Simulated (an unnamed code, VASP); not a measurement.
# Cross-check of WS2 (2H-WS2 6 layers, 2H (AA')) between VASP and the unnamed code

Wanted: the spread between two codes on one cell, functional and k mesh. Of the first pair: The structure shown is the start of the unnamed-code relaxation below; VASP solves that cell, so the two are compared at the walk's first step.

Method: plane waves, with VASP 6.6.1 beside it; PBE with D3(BJ), in the unnamed code.

**1. The starting structure**

The cell holds 18 atoms: 12 S and 6 W. Cell: a = 3.180 Å, b = 3.180 Å, c = 102.754 Å, α = 90.0°, β = 90.0°, γ = 120.0°. Vacuum lies along c.

**2. The unnamed code: relaxation, PBE with D3(BJ)**

The unnamed code runs on its default PAW (the set named soft_2) files.

The two programs are compared at the cell with which this relaxation starts, whose forces are those of its first step.

Contents of input.yaml:

```yaml
crystal:
  lattice:
    - [3.18, 0.0, 0.0]
    - [-1.59, 2.753960784, 0.0]
    - [0.0, 0.0, 102.7537213898]
  atoms:
    - { symbol: S, position: [0.3333333333, 0.6666666667, 0.325535655] }
    - { symbol: W, position: [0.0, 0.0, 0.3424480363] }
    - { symbol: S, position: [0.3333333333, 0.6666666667, 0.3593604176] }
    - { symbol: S, position: [0.0, 0.0, 0.3885564405] }
    - { symbol: W, position: [0.3333333333, 0.6666666667, 0.4054688218] }
    - { symbol: S, position: [0.0, 0.0, 0.4223812031] }
    - { symbol: S, position: [0.3333333333, 0.6666666667, 0.451577226] }
    - { symbol: W, position: [0.0, 0.0, 0.4684896073] }
    - { symbol: S, position: [0.3333333333, 0.6666666667, 0.4854019885] }
    - { symbol: S, position: [0.0, 0.0, 0.5145980115] }
    - { symbol: W, position: [0.3333333333, 0.6666666667, 0.5315103927] }
    - { symbol: S, position: [0.0, 0.0, 0.548422774] }
    - { symbol: S, position: [0.3333333333, 0.6666666667, 0.5776187969] }
    - { symbol: W, position: [0.0, 0.0, 0.5945311782] }
    - { symbol: S, position: [0.3333333333, 0.6666666667, 0.6114435595] }
    - { symbol: S, position: [0.0, 0.0, 0.6406395824] }
    - { symbol: W, position: [0.3333333333, 0.6666666667, 0.6575519637] }
    - { symbol: S, position: [0.0, 0.0, 0.674464345] }
  periodic: [true, true, false]
kpoints:
  mp_grid: { grid: [12, 12, 1] }
hamiltonian:
  xc: pbe
  dispersion: d3bj
scf:
  occupations: { method: fermi_dirac, width: 0.05 }
  convergence: { dr2_threshold: 1.0e-09 }
relax:
  f_tol: 0.004
  max_steps: 90
  cell: {}
output:
  write_potential: true
  write_density: true
  volumetric_format: npy
```

Launch:

```
$ dft run input.yaml --threads 4 --pin off --max-ram 16384MiB --backend cpu --events-out ev --progress --plain --runs-dir out
```

Numbers of over 12 decimals in the logs are rounded to 6 here.

The log of the run:

```text
Warning: relax.cell: scf.convergence.dr2_threshold = 1e-9 eV is looser than the 8.56097698031e-11 eV advised for a relaxation that steers and ends on the stress (1e-10 eV for each atom of the cell: 18, times the square of relax.cell.stress_2d_tol = 0.05 N/m over 45.9 Å (the atoms' height at the walk's start and 5 Å past either face), 1.090e-2 GPa, over a crystal's default 0.05). What an SCF threshold leaves in a stress goes as its square root, and in the free energy as the threshold itself, and one threshold admits the most on a small cell: [figures from the program's tests cut] Set scf.convergence.dr2_threshold to 8.56097698031e-11 eV or tighter. [rest of the remark cut]
Engine: dft, aarch64-unknown-linux-gnu
Pseudopotentials: kind: paw
Pseudopotential: S, paw, valence charge 6, recommended cutoff 420 eV (normal), S.paw
Pseudopotential: W, paw, valence charge 14, recommended cutoff 420 eV (normal), W.paw
Functional definition: PBE
  parameter kappa = 0.804
  parameter beta = 0.066725
  exchange = pbe_x(kappa = kappa, mu = beta*pi^2/3)
  correlation = pbe_c(beta = beta)
Crystal: 18 atoms, lattice volume = 899.876 Å³
Basis set: ecut = 420 eV, 17695 PW (Γ), exchange–correlation on 48×48×1440 points (8 copies of the dense FFT grid, shifted against one another)
Bands: 96, of which v1, the nominal top of the filled ones, is band 78 counted from 1 (77 counted from 0)
Symmetry: 12 space group operations
Space group: P-3m1 (ITA 164), of the structure as read, at distance tolerance 9.7e-5 Å
k-points: 19 of 144
Non-local potential: S, projectors of the file, l = 0: 2, l = 1: 2, l = 2: 2
Non-local potential: W, projectors of the file, l = 0: 3, l = 1: 2, l = 2: 2, l = 3: 1
PAW form: soft (Blöchl's): semilocal exchange-correlation on the pseudo side does not see the compensation charge
PAW one-centre angular grid: S, 110 points (default); XC on 64 Gauss nodes
PAW one-centre angular grid: W, 590 points (default); XC on 64 Gauss nodes
Initial density: superposition of atomic densities (neutral atoms: chi_scale 0, normalization atom), corrected by the library's trained network
Initial wavefunctions: pseudopotential atomic-orbital guess
Functional: x = pbe(κ = 0.804, μ = 0.219515), c = pbe(β = 0.066725)
SCF iter   1: F=—  HF=-73152.527820 eV  |F-HF|=—  |Δ(HF+E_count)|=         —  Δρ=3.09e-3  dr2=1.11e-1  ethr=1.77e-3  ⟨swp⟩=11.3  Hψ=11319  notcnv=0
preconditioner: auto → Resta (q_TF=auto, 2.037 Å⁻¹)  ε∞=3.8  [insulator: Δε(μ)=0.978 eV  Ē_g=7.705 eV  σ=0.050 eV  W_gap=1.00  n_scr=66 (ndim 8)  ℏωp=12.9 eV  f_vac=0.617  D(μ)=0.00/eV (n_scr^D=0)  ε∞_Penn≈3.8  vacuum switching on, ρ_ref=4.3e-3 e/Å³]
SCF iter   2: F=—  HF=-73152.563160 eV  |F-HF|=—  |Δ(HF+E_count)|=   3.53e-2  Δρ=1.99e-3  dr2=1.03e-1  ethr=7.14e-5  ⟨swp⟩=3.9  Hψ=4613  notcnv=0  defer=115
SCF iter   3: F=—  HF=-73152.561413 eV  |F-HF|=—  |Δ(HF+E_count)|=   1.75e-3  Δρ=1.34e-3  dr2=1.01e-2  ethr=6.61e-5  ⟨swp⟩=3.1  Hψ=3127  notcnv=0  defer=109
SCF iter   4: F=—  HF=-73152.569956 eV  |F-HF|=—  |Δ(HF+E_count)|=   8.54e-3  Δρ=3.54e-4  dr2=2.37e-3  ethr=6.47e-6  ⟨swp⟩=3.4  Hψ=3767  notcnv=0  defer=111
SCF iter   5: F=—  HF=-73152.570026 eV  |F-HF|=—  |Δ(HF+E_count)|=   6.96e-5  Δρ=8.13e-5  dr2=8.01e-5  ethr=1.52e-6  ⟨swp⟩=3.3  Hψ=3486  notcnv=0  defer=114
SCF iter   6: F=—  HF=-73152.570037 eV  |F-HF|=—  |Δ(HF+E_count)|=   1.10e-5  Δρ=3.56e-5  dr2=2.10e-5  ethr=5.13e-8  ⟨swp⟩=3.2  Hψ=3905  notcnv=0  defer=114
SCF iter   7: F=—  HF=-73152.570063 eV  |F-HF|=—  |Δ(HF+E_count)|=   2.67e-5  Δρ=2.31e-5  dr2=3.98e-5  ethr=1.35e-8  ⟨swp⟩=2.9  Hψ=3352  notcnv=0  defer=114
SCF iter   8: F=—  HF=-73152.570057 eV  |F-HF|=—  |Δ(HF+E_count)|=   6.55e-6  Δρ=8.89e-6  dr2=1.89e-6  ethr=1.35e-8  ⟨swp⟩=2.7  Hψ=2897  notcnv=0  defer=114
SCF iter   9: F=—  HF=-73152.569878 eV  |F-HF|=—  |Δ(HF+E_count)|=   1.79e-4  Δρ=3.34e-6  dr2=3.87e-7  ethr=1.21e-9  ⟨swp⟩=3.1  Hψ=3577  notcnv=0  defer=122
SCF iter  10: F=—  HF=-73152.569878 eV  |F-HF|=—  |Δ(HF+E_count)|=   1.43e-8  Δρ=2.48e-6  dr2=4.13e-7  ethr=2.48e-10  ⟨swp⟩=2.9  Hψ=3097  notcnv=0  defer=122
SCF iter  11: F=—  HF=-73152.569878 eV  |F-HF|=—  |Δ(HF+E_count)|=   2.81e-9  Δρ=8.45e-7  dr2=1.64e-8  ethr=2.48e-10  ⟨swp⟩=2.5  Hψ=2470  notcnv=0  defer=122
SCF iter  12: F=—  HF=-73152.569878 eV  |F-HF|=—  |Δ(HF+E_count)|=   3.06e-8  Δρ=6.62e-7  dr2=1.36e-8  ethr=1.05e-11  ⟨swp⟩=3.2  Hψ=4007  notcnv=0  defer=122
[...]
SCF converged after 5 iterations
Free energy (F): -73155.639220 eV
Harris-Foulkes:  -73155.639220 eV  (|F-HF|=5.62e-9)
Internal energy: -73155.639217 eV  (E = F + TS)
E sigma→0 (E₀):  -73155.639218 eV
Entropy (-TS):   -0.000003 eV (-0.000 meV/atom)
Fermi energy:    -4.609227 eV
--- Per-component energies (eV) ---
  E_band       = -3736.584656
  E_kinetic    = 4002.825868
  E_local      = -3493184.459234  (includes V_loc(G=0)·N_el)
  E_nonlocal   = 344.345544
  E_hartree    = 1744202.387445
  E_xc         = -2775.205589
  E_vxc        = -2493.320385  (∫ρ·V_xc dr)
  E_paw        = -58578.963531  (= ΣΔE_a)
  E_vpaw       = -810.753203  (= ΣTr[D̂ρ^β])
  E_aug_tail   = -0.000371  (compensation charges beyond the density's cutoff)
  E_ewald      = 1732840.862944
  E_disp       = -7.432293  (pairwise vdW)
  E_smearing   = -0.000003  (= −TS)
  E_closure    = -0.000000  (closes the sum)
  Σ components = -73155.639220   (vs F -73155.639220, Δ=0.00e0)
--- Forces (eV/Å), atoms counted from 1 ---
  atom   1  S      0.00000000     0.00000000     0.00105780
  atom   2  W     -0.00000000    -0.00000000     0.00001132
  atom   3  S      0.00000000     0.00000000    -0.00117011
  atom   4  S     -0.00000000    -0.00000000     0.00101158
  atom   5  W      0.00000000     0.00000000     0.00025926
  atom   6  S     -0.00000000    -0.00000000    -0.00014167
  atom   7  S      0.00000000     0.00000000    -0.00011463
  atom   8  W     -0.00000000    -0.00000000    -0.00018497
  atom   9  S      0.00000000     0.00000000    -0.00020767
  atom  10  S     -0.00000000    -0.00000000     0.00020767
  atom  11  W      0.00000000     0.00000000     0.00018497
  atom  12  S     -0.00000000    -0.00000000     0.00011463
  atom  13  S      0.00000000     0.00000000     0.00014167
  atom  14  W     -0.00000000    -0.00000000    -0.00025926
  atom  15  S      0.00000000     0.00000000    -0.00101158
  atom  16  S     -0.00000000    -0.00000000     0.00117011
  atom  17  W      0.00000000     0.00000000    -0.00001132
  atom  18  S     -0.00000000    -0.00000000    -0.00105780
  max |Σ_I F_I| component: 2.31e-18 eV/Å
--- 2D stress c σ (N/m, compression-positive) ---
        0.026933       0.000000       0.000000
        0.000000       0.026933       0.000000
        0.000000       0.000000       0.000000
  P = ½ c Tr σ = 0.0269 N/m
--- Band table (eV; the first three rows and the last of 19) ---
  k-point 0: bands = [... 74 lower, -5.5421, -5.3047, -5.1422, -5.0477, -2.7815, -2.7815, -2.7811, -2.7811, ... 14 higher]
  k-point 1: bands = [... 74 lower, -5.6413, -5.4624, -5.3475, -5.2846, -2.8922, -2.8883, -2.8728, -2.8652, ... 14 higher]
  k-point 2: bands = [... 74 lower, -6.0246, -5.9596, -5.9290, -5.9179, -3.4791, -3.4131, -3.3047, -3.1755, ... 14 higher]
  k-point 18: bands = [... 74 lower, -5.7398, -5.6854, -5.6359, -5.6023, -3.7632, -3.7632, -3.7627, -3.7627, ... 14 higher]
  the weakly bound empty levels are not read free of the cell's end (no_gap_told)
--- Relaxed structure (12 steps of the walk, 11 accepted, 1 SCFs on fresh bases) ---
  F+E_penalty+E_count = -73155.63921976 eV   max|allowed force component| = 1.170e-3 eV/Å   (the final SCF, on the basis selected at the relaxed cell)
  cell:  # Å, volume = 885.7297 Å³
    - [3.154907, 0, 0]
    - [-1.577453, 2.732229, 0]
    - [0, 0, 102.7537213898]
  atoms:
    - { symbol: S, position: [0.333333, 0.666667, 0.336859] }
    - { symbol: W, position: [3.259453751358316e-17, -5.088522196306342e-17, 0.352208] }
    - { symbol: S, position: [0.333333, 0.666667, 0.367539] }
    - { symbol: S, position: [2.7132748006316127e-17, -5.0885221963063406e-17, 0.396033] }
    - { symbol: W, position: [0.333333, 0.666667, 0.411357] }
    - { symbol: S, position: [1.9533146807571945e-17, -5.0885221963063406e-17, 0.426680] }
    - { symbol: S, position: [0.333333, 0.666667, 0.455135] }
    - { symbol: W, position: [1.395870851809626e-17, -5.0885221963063406e-17, 0.470458] }
    - { symbol: S, position: [0.333333, 0.666667, 0.485780] }
    - { symbol: S, position: [8.346945125466756e-18, -5.0885221963063406e-17, 0.514220] }
    - { symbol: W, position: [0.333333, 0.666667, 0.529542] }
    - { symbol: S, position: [7.433731645981863e-19, -5.0885221963063406e-17, 0.544865] }
    - { symbol: S, position: [0.333333, 0.666667, 0.573320] }
    - { symbol: W, position: [-4.8299103089907466e-18, -5.0885221963063406e-17, 0.588643] }
    - { symbol: S, position: [0.333333, 0.666667, 0.603967] }
    - { symbol: S, position: [-1.030769624245771e-17, -5.08852219630634e-17, 0.632461] }
    - { symbol: W, position: [0.333333, 0.666667, 0.647792] }
    - { symbol: S, position: [-1.7829362983663377e-17, -5.08852219630634e-17, 0.663141] }
```

Elapsed: 11 min, on 4 threads of Arm Neoverse V1, shared host; peak memory 2.8 GiB.

[end of part 1 of 3]

[Lines on the potential files, build, host, timing and source positions are cut from VASP's logs without a mark.]

[Logs are printed without paths, hosts, clocks, repeated set-up lines and the standing remarks that a program may print on its own settings, such as how far it seeks lower states.]

[Hosts, paths, dates, database ids (printed as entryN), source tags and the programs' standing remarks are cut or masked in the printed files.]

[VASP runs that did not converge can be left out without a line of their own.]
